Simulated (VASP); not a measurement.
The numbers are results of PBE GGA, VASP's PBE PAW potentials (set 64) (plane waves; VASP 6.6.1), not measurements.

VASP ran on this input.

File KPOINTS:
```
Automatic mesh
0
Gamma
7 7 6
0 0 0
```

**INCAR**
```
LREAL=.FALSE.   ! projection in real space or not
SIGMA=0.272   ! width (eV)
LASPH=.TRUE.   ! aspherical one-centre terms
NELM=100   ! most electronic steps
LWAVE=.FALSE.
PREC=Accurate
ENCUT=300   ! plane-wave cut-off (eV)
SYSTEM=Ga
GGA=PE
ISIF=2   ! forces and stress, cell fixed
ALGO=Normal   ! blocked Davidson
LCHARG=.FALSE.
LMAXMIX=4   ! l cut-off of mixed one-centre charges
ISMEAR=0   ! Gaussian
EDIFF=1E-6   ! SCF stop (eV)
```

**POSCAR**
```
Ga
1.0
  2.1925350000  -3.7587210000   0.0000000000
  2.1925350000   3.7587210000   0.0000000000
  0.0000000000   0.0000000000   4.5072120000
Ga
4
Direct
  0.6557000000   0.3443000000   0.4154000000
  0.3443000000   0.6557000000   0.5846000000
  0.8443000000   0.1557000000   0.9154000000
  0.1557000000   0.8443000000   0.0846000000
```

POTCAR, in this order: Ga_d (PBE.64 set). Program: vasp_std.

Output of the run:

File OSZICAR:
```
       N       E                     dE             d eps       ncg     rms          rms(c)
DAV:   1     0.292570617181E+03    0.29257E+03   -0.19491E+04  4075   0.237E+03
DAV:   2     0.198386037686E+02   -0.27273E+03   -0.26826E+03  4185   0.450E+02
DAV:   3    -0.108711330248E+02   -0.30710E+02   -0.30381E+02  4493   0.128E+02
DAV:   4    -0.116077837423E+02   -0.73665E+00   -0.73589E+00  4398   0.241E+01
DAV:   5    -0.116243410481E+02   -0.16557E-01   -0.16554E-01  4903   0.338E+00    0.267E+00
DAV:   6    -0.115416098869E+02    0.82731E-01   -0.21359E-01  4761   0.666E+00    0.147E+00
DAV:   7    -0.115249921386E+02    0.16618E-01   -0.63505E-02  5727   0.292E+00    0.317E-01
DAV:   8    -0.115235985645E+02    0.13936E-02   -0.14452E-02  4311   0.141E+00    0.483E-02
DAV:   9    -0.115237540392E+02   -0.15547E-03   -0.10951E-03  4454   0.362E-01    0.264E-02
DAV:  10    -0.115237648505E+02   -0.10811E-04   -0.21652E-04  4591   0.165E-01    0.566E-03
DAV:  11    -0.115237662954E+02   -0.14449E-05   -0.37308E-05  4628   0.740E-02    0.469E-03
DAV:  12    -0.115237659241E+02    0.37130E-06   -0.93821E-06  4469   0.366E-02
   1 F= -.11523766E+02 E0= -.11510953E+02  d E =-.256259E-01
```

**OUTCAR**
```
------------------------ aborting loop because EDIFF is reached ----------------------------------------
  FORCE on cell =-STRESS in cart. coord.  units (eV):
  Direction    XX          YY          ZZ          XY          YZ          ZX
  --------------------------------------------------------------------------------------
  Total        2.5885503      2.6391876      2.3072664      0.0000000      0.0000000      0.0000000
  in kB       55.8267797     56.9188663     49.7603842      0.0000000      0.0000000      0.0000000
  external PRESSURE =      54.1686767 kB  Pullay stress =       0.0000000 kB
  volume of cell :       74.29
      direct lattice vectors                 reciprocal lattice vectors
     2.192535000 -3.758721000  0.000000000     0.228046531 -0.133023973  0.000000000
     2.192535000  3.758721000  0.000000000     0.228046531  0.133023973  0.000000000
     0.000000000  0.000000000  4.507212000     0.000000000  0.000000000  0.221866644
 POSITION                                       TOTAL-FORCE (eV/Angst)
 -----------------------------------------------------------------------------------
      2.19253     -1.17047      1.87230         0.000000      0.041334      0.015465
      2.19253      1.17047      2.63492         0.000000     -0.041334     -0.015465
      2.19253     -2.58826      4.12590         0.000000     -0.041334      0.015465
      2.19253      2.58826      0.38131         0.000000      0.041334     -0.015465
 -----------------------------------------------------------------------------------
    total drift:                                0.000000      0.000000      0.000000
  FREE ENERGIE OF THE ION-ELECTRON SYSTEM (eV)
  ---------------------------------------------------
  free  energy   TOTEN  =       -11.5237659241 eV

  energy  without entropy=      -11.4981400557  energy(sigma->0) =      -11.51095299
```
(Selected blocks of OUTCAR.)

At this cut-off the stress carries a Pulay error, which pulls relaxed volumes low.

The structure is a computed database's Ga entry with its cell scaled; how it stands against other phases isn't given here. The cell is compressed and was not relaxed at this level. The large positive pressure comes from this compression, not from the Pulay error.
